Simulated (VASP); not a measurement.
Calculation: PBE GGA, VASP's PBE PAW potentials (set 64) (plane waves; VASP 6.6.1).

VASP ran on this input.

**KPOINTS**
```
K-points
0
Gamma
 7 7 4
0 0 0
```

### INCAR
```
SYSTEM = La
PREC = Accurate; ENCUT = 300; LREAL = .FALSE.
LASPH = .TRUE.
EDIFF = 1E-6; NELM = 100; ALGO = Normal
LMAXMIX = 6
ISMEAR = -1; SIGMA = 0.136
GGA = PE
ISIF = 2
LWAVE = .FALSE.; LCHARG = .FALSE.
```

File POSCAR:
```
La
1
    3.7609530000     0.0000000000     0.0000000000
   -1.8804760000     3.2570800000     0.0000000000
    0.0000000000     0.0000000000     6.1062600000
La
2
Direct
  0.3274470000   0.6671800000   0.2497200000
  0.6725530000   0.3328200000   0.7502800000
```

POTCAR, in this order: La (PBE.64 set). Program: vasp_std.

**Question.** Predict the energy per atom (σ→0), band gap (on the k-mesh).

**Answer.** 
```json
{
 "energy per atom (σ→0)": "-4.844 eV/atom",
 "band gap (on the k-mesh)": "none (metal, semimetal or under 0.01 eV)"
}
```

File OSZICAR:
```
...
DAV:   7    -0.980907296724E+01    0.64732E-02   -0.36647E-02  5380   0.168E+00    0.455E-01
DAV:   8    -0.981014587626E+01   -0.10729E-02   -0.69965E-03  5684   0.692E-01    0.141E-01
DAV:   9    -0.981040459387E+01   -0.25872E-03   -0.43465E-04  5940   0.174E-01    0.130E-01
DAV:  10    -0.981103932568E+01   -0.63473E-03   -0.18901E-03  5052   0.312E-01    0.489E-02
DAV:  11    -0.981117471525E+01   -0.13539E-03   -0.71007E-04  5924   0.185E-01    0.887E-03
DAV:  12    -0.981118132725E+01   -0.66120E-05   -0.44120E-05  5908   0.481E-02    0.631E-03
DAV:  13    -0.981118117450E+01    0.15275E-06   -0.37499E-06  4876   0.176E-02
   1 F= -.98111812E+01 E0= -.96888983E+01  d E =-.244566E+00
```

The structure was generated: La was put into an ordered model structure, which need not be its known phase. The cell was not relaxed at this level, atoms are displaced from their ideal sites.
